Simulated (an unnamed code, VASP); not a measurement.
**InGaAs2: VASP beside the unnamed code**

Wanted: the spread between two codes on one cell, functional and k mesh. The cell is generated by rule, not measured, and may not be a known phase. The cell is taken from a series of runs on this material, whose earlier steps may have relaxed, scaled, displaced or heated it; both programs get it as it stands.

Calculated with the unnamed code; plane waves, with VASP 6.6.1 beside it; LDA.

The structure was built from a prototype and need not be the compound's stable phase.

### 1. Starting point

Symmetry: P-4m2, No. 115, tetragonal system. The conventional cell has a = 4.104 Å, b = 4.104 Å, c = 29.223 Å, α = 90.00°, β = 90.00°, γ = 90.00°. In has 4 As at 2.58 to 2.59 Å nearest. In has 4 As at 2.58 Å nearest. As has 4 In at 2.58 Å nearest. Nearest to As lie 2 Ga at 2.45 Å and 2 In at 2.59 Å. Farther neighbours are not listed.

### 2. The unnamed code: relaxation of cell and atoms, LDA

The unnamed code runs on its PAW soft_1 files.

The relaxed volume is the usual yardstick between codes: in a stiff, nearly cubic crystal its relative difference is about their pressure difference at one cell divided by the bulk modulus.

File input.yaml:

```yaml
crystal:
  lattice:
    - [4.1038732352, 0.0, 0.0]
    - [0.0, 4.1038732352, 0.0]
    - [0.0, 0.0, 29.2225233349]
  atoms:
    - { symbol: In, position: [0.0, 0.0, -0.0145664418] }
    - { symbol: As, position: [0.5, 0.0, 0.0390367285] }
    - { symbol: In, position: [0.5, 0.5, 0.0926765216] }
    - { symbol: As, position: [0.0, 0.5, 0.1463376314] }
    - { symbol: In, position: [0.0, 0.0, 0.2] }
    - { symbol: As, position: [0.5, 0.0, 0.2536623686] }
    - { symbol: In, position: [0.5, 0.5, 0.3073234784] }
    - { symbol: As, position: [0.0, 0.5, 0.3609632715] }
    - { symbol: In, position: [0.0, 0.0, 0.4145664418] }
    - { symbol: As, position: [0.5, 0.0, 0.4685709448] }
    - { symbol: Ga, position: [0.5, 0.5, 0.5145411393] }
    - { symbol: As, position: [0.0, 0.5, 0.5609541057] }
    - { symbol: Ga, position: [0.0, 0.0, 0.6073071078] }
    - { symbol: As, position: [0.5, 0.0, 0.6536647474] }
    - { symbol: Ga, position: [0.5, 0.5, 0.7] }
    - { symbol: As, position: [0.0, 0.5, 0.7463352526] }
    - { symbol: Ga, position: [0.0, 0.0, 0.7926928922] }
    - { symbol: As, position: [0.5, 0.0, 0.8390458943] }
    - { symbol: Ga, position: [0.5, 0.5, 0.8854588607] }
    - { symbol: As, position: [0.0, 0.5, 0.9314290552] }
kpoints:
  mp_grid: { grid: [8, 8, 1] }
hamiltonian:
  xc: lda
  pseudopotentials: { kind: paw, paw: { folder: soft_1 }, xc_functional: pbe }
scf:
  occupations: { method: gaussian, width: 0.02 }
output:
  forces: true
  stress: true
  eigenvalues: true
relax:
  adjacent_minimum: "off"
  f_tol: 0.001
  max_steps: 60
  cell: { stress_tol: 0.01 }
```

Launch:

```
$ dft run input.yaml --threads 8 --pin off --max-ram 20480MiB --backend cpu --events-out ev --progress --plain --runs-dir out
```

Numbers of over 12 decimals in the logs are rounded to 6 here.

Output:

```text
Engine: dft, aarch64-unknown-linux-gnu
Pseudopotentials: kind: paw
Pseudopotential: In, paw, valence charge 13, recommended cutoff 420 eV (normal), soft_1/In.paw
Pseudopotential: As, paw, valence charge 15, recommended cutoff 420 eV (normal), soft_1/As.paw
Pseudopotential: Ga, paw, valence charge 13, recommended cutoff 420 eV (normal), soft_1/Ga.paw
Functional definition: SPW92
  exchange = slater_x
  correlation = pw_c
Crystal: 20 atoms, lattice volume = 492.159 Å³
Basis set: ecut = 420 eV, 9633 PW (Γ)
Bands: 168, of which v1, the nominal top of the filled ones, is band 140 counted from 1 (139 counted from 0)
Symmetry: 8 space group operations
Space group: P-4m2 (ITA 115), of the structure as read, at distance tolerance 7.9e-5 Å
k-points: 15 of 64
Non-local potential: In, projectors of the file, l = 0: 2, l = 1: 2, l = 2: 2, l = 3: 1
Non-local potential: As, projectors of the file, l = 0: 2, l = 1: 2, l = 2: 3, l = 3: 1
Non-local potential: Ga, projectors of the file, l = 0: 2, l = 1: 2, l = 2: 3, l = 3: 1
PAW form: soft (Blöchl's): semilocal exchange-correlation on the pseudo side does not see the compensation charge
PAW frozen core: In, regenerated for the run's functional, and the local potential with it (the file was generated under x = pbe(κ = 0.804, μ = 0.219515), c = pbe(β = 0.066725))
PAW frozen core: As, regenerated for the run's functional, and the local potential with it (the file was generated under x = pbe(κ = 0.804, μ = 0.219515), c = pbe(β = 0.066725))
PAW frozen core: Ga, regenerated for the run's functional, and the local potential with it (the file was generated under x = pbe(κ = 0.804, μ = 0.219515), c = pbe(β = 0.066725))
PAW one-centre angular grid: In, 590 points (default); XC on 64 Gauss nodes
PAW one-centre angular grid: As, 590 points (default); XC on 64 Gauss nodes
PAW one-centre angular grid: Ga, 590 points (default); XC on 64 Gauss nodes
Initial density: superposition of atomic densities (chi_scale 0.1, normalization cell, long waves 18 % of neutral atoms (reshape's long-wave potential 1.18 eV rms, cloud 2.61 Å wide))
Initial wavefunctions: pseudopotential atomic-orbital guess
Functional: x = slater, c = lda
SCF iter   1: F=—  HF=-93564.673917 eV  |F-HF|=—  |Δ(HF+E_count)|=         —  Δρ=3.47e-2  dr2=1.41e1  ethr=3.10e-3  ⟨swp⟩=5.9  Hψ=9781  notcnv=0  defer=42
preconditioner: auto → Kerker (q_TF=auto, 2.484 Å⁻¹)  [metal: Δε(μ)=0.016 eV  Ē_g=14.208 eV  σ=0.020 eV  W_gap=0.41  n_scr=142 (ndim 8)  ℏωp=22.5 eV  f_vac=0.004  D(μ)=7.76/eV (n_scr^D=42)]
SCF iter   2: F=—  HF=-93563.833473 eV  |F-HF|=—  |Δ(HF+E_count)|=   8.40e-1  Δρ=2.16e-2  dr2=9.38e0  ethr=3.10e-3  ⟨swp⟩=2.0  Hψ=2980  notcnv=0  defer=341
preconditioner: auto → Resta (q_TF=auto, 2.484 Å⁻¹)  ε∞=3.5  [insulator: Δε(μ)=0.064 eV  Ē_g=14.228 eV  σ=0.020 eV  W_gap=0.52  n_scr=142 (ndim 8)  ℏωp=22.5 eV  f_vac=0.008  D(μ)=2.01/eV (n_scr^D=6)  ε∞_Penn≈3.5]
SCF iter   3: F=—  HF=-93562.694294 eV  |F-HF|=—  |Δ(HF+E_count)|=    1.14e0  Δρ=5.37e-3  dr2=3.64e-1  ethr=3.10e-3  ⟨swp⟩=3.0  Hψ=4713  notcnv=0  defer=322
SCF iter   4: F=—  HF=-93562.657532 eV  |F-HF|=—  |Δ(HF+E_count)|=   3.68e-2  Δρ=1.81e-3  dr2=2.76e-2  ethr=1.30e-4  ⟨swp⟩=2.3  Hψ=5132  notcnv=0  defer=317
SCF iter   5: F=—  HF=-93562.632356 eV  |F-HF|=—  |Δ(HF+E_count)|=   2.52e-2  Δρ=8.86e-4  dr2=4.89e-3  ethr=9.85e-6  ⟨swp⟩=2.9  Hψ=4450  notcnv=0  defer=317
SCF iter   6: F=—  HF=-93562.631981 eV  |F-HF|=—  |Δ(HF+E_count)|=   3.75e-4  Δρ=3.79e-4  dr2=7.72e-4  ethr=1.75e-6  ⟨swp⟩=2.0  Hψ=3636  notcnv=0  defer=317
SCF iter   7: F=—  HF=-93562.631694 eV  |F-HF|=—  |Δ(HF+E_count)|=   2.87e-4  Δρ=1.23e-4  dr2=8.77e-5  ethr=2.76e-7  ⟨swp⟩=2.0  Hψ=3617  notcnv=0  defer=317
SCF iter   8: F=—  HF=-93562.631730 eV  |F-HF|=—  |Δ(HF+E_count)|=   3.60e-5  Δρ=4.31e-5  dr2=1.10e-5  ethr=3.13e-8  ⟨swp⟩=2.0  Hψ=3798  notcnv=0  defer=317
SCF iter   9: F=—  HF=-93562.631734 eV  |F-HF|=—  |Δ(HF+E_count)|=   4.21e-6  Δρ=1.00e-5  dr2=1.09e-6  ethr=3.93e-9  ⟨swp⟩=2.5  Hψ=3680  notcnv=0  defer=317
SCF iter  10: F=-93562.631735 eV  HF=-93562.631735 eV  |F-HF|=1.00e-8  |Δ(HF+E_count)|=   1.99e-7  Δρ=2.46e-6  dr2=3.36e-8  ethr=3.57e-11  ⟨swp⟩=10.2  Hψ=14108  notcnv=0
SCF 1 converged in 10 iterations: F = -93562.631735 eV  dr2 = 3.36e-8
  greatest PAW one-centre occupation: 0.999 electrons in one spin orbital (limit 2), on the As atom at site 15 (counted from 0), in its partial waves of l = 2
relax step   1: F+E_penalty+E_count = -93562.63173451 eV  Δ(F+E_penalty+E_count) = +0.000e0 eV  max|allowed force component| = 2.145e-4 eV/Å  Δτ_max = 0.0000 Å  P = -0.001 GPa  Ω = 492.159 Å³  (10 SCF iters, dr2 threshold 1.00e-7 eV, accepted)
Initial density: handed on by an earlier stage of this run
Initial wavefunctions: pseudopotential atomic-orbital guess (no wavefunctions were taken with the density)
[...]
atom  11  Ga    -0.00000000     0.00000000     0.00000841
  atom  12  As    -0.00000000     0.00000000     0.00006835
  atom  13  Ga     0.00000000     0.00000000     0.00007823
  atom  14  As    -0.00000000     0.00000000    -0.00006581
  atom  15  Ga    -0.00000000     0.00000000     0.00000000
  atom  16  As     0.00000000     0.00000000     0.00006581
  atom  17  Ga    -0.00000000     0.00000000    -0.00007823
  atom  18  As     0.00000000     0.00000000    -0.00006835
  atom  19  Ga     0.00000000     0.00000000    -0.00000841
  atom  20  As     0.00000000     0.00000000     0.00021799
  max |Σ_I F_I| component: 4.34e-19 eV/Å
--- Stress (GPa, compression-positive) ---
       -0.001462       0.000000       0.000000
        0.000000      -0.001462       0.000000
        0.000000       0.000000      -0.000022
  P = ⅓ Tr σ = -0.0010 GPa (-0.010 kbar)
--- Band table (eV; the first three rows and the last of 15) ---
  k-point 0: bands = [... 136 lower, 7.4142, 7.6814, 7.6996, 7.8355, 7.8355, 8.7672, 8.7737, 9.1102, ... 24 higher]
  k-point 1: bands = [... 136 lower, 7.4066, 7.4120, 7.5383, 7.7890, 8.9170, 9.0260, 9.1206, 9.2095, ... 24 higher]
  k-point 2: bands = [... 136 lower, 7.0653, 7.1341, 7.3529, 7.6398, 8.9894, 9.0418, 9.2628, 9.3504, ... 24 higher]
  k-point 14: bands = [... 136 lower, 5.1621, 5.1911, 5.1911, 5.2319, 9.0971, 9.0971, 9.4691, 9.5455, ... 24 higher]
--- Relaxed structure (1 steps of the walk, 1 accepted, 1 SCFs on fresh bases) ---
  F+E_penalty+E_count = -93562.63173452 eV   max|allowed force component| = 2.180e-4 eV/Å   (the final SCF, on the basis selected at the relaxed cell)
  cell:  # Å, volume = 492.1592 Å³
    - [4.1038732352, 0.0, 0.0]
    - [0.0, 4.1038732352, 0.0]
    - [0.0, 0.0, 29.2225233349]
  atoms:
    - { symbol: In, position: [0.0, 0.0, -0.0145664418] }
    - { symbol: As, position: [0.5, 0.0, 0.0390367285] }
    - { symbol: In, position: [0.5, 0.5, 0.0926765216] }
    - { symbol: As, position: [0.0, 0.5, 0.1463376314] }
    - { symbol: In, position: [0.0, 0.0, 0.2] }
    - { symbol: As, position: [0.5, 0.0, 0.2536623686] }
    - { symbol: In, position: [0.5, 0.5, 0.3073234784] }
    - { symbol: As, position: [0.0, 0.5, 0.360963] }
    - { symbol: In, position: [0.0, 0.0, 0.4145664418] }
    - { symbol: As, position: [0.5, 0.0, 0.4685709448] }
    - { symbol: Ga, position: [0.5, 0.5, 0.5145411393] }
    - { symbol: As, position: [0.0, 0.5, 0.5609541057] }
    - { symbol: Ga, position: [0.0, 0.0, 0.6073071078] }
    - { symbol: As, position: [0.5, 0.0, 0.6536647474] }
    - { symbol: Ga, position: [0.5, 0.5, 0.7] }
    - { symbol: As, position: [0.0, 0.5, 0.7463352526] }
    - { symbol: Ga, position: [0.0, 0.0, 0.7926928922] }
    - { symbol: As, position: [0.5, 0.0, 0.8390458943] }
    - { symbol: Ga, position: [0.5, 0.5, 0.8854588607] }
    - { symbol: As, position: [0.0, 0.5, 0.9314290552] }
```

It took 69 s on 8 threads of Arm Neoverse V1, shared host; peak memory 3.4 GiB.

Reading the cycles: dr2 is the Hartree energy of the density residual (eV), the measure of convergence; HF is the Harris–Foulkes estimate of the energy, which meets the free energy F at convergence.

(Part 1 of 2 ends here.)

[Lines on the potential files, build, host, timing and source positions are cut from VASP's logs without a mark.]

[Logs are printed without paths, hosts, clocks, repeated set-up lines and the standing remarks that a program may print on its own settings, such as how far it seeks lower states.]

[Hosts, paths, dates, database ids (printed as entryN), source tags and the programs' standing remarks are cut or masked in the printed files.]

[VASP runs that did not converge can be left out without a line of their own.]
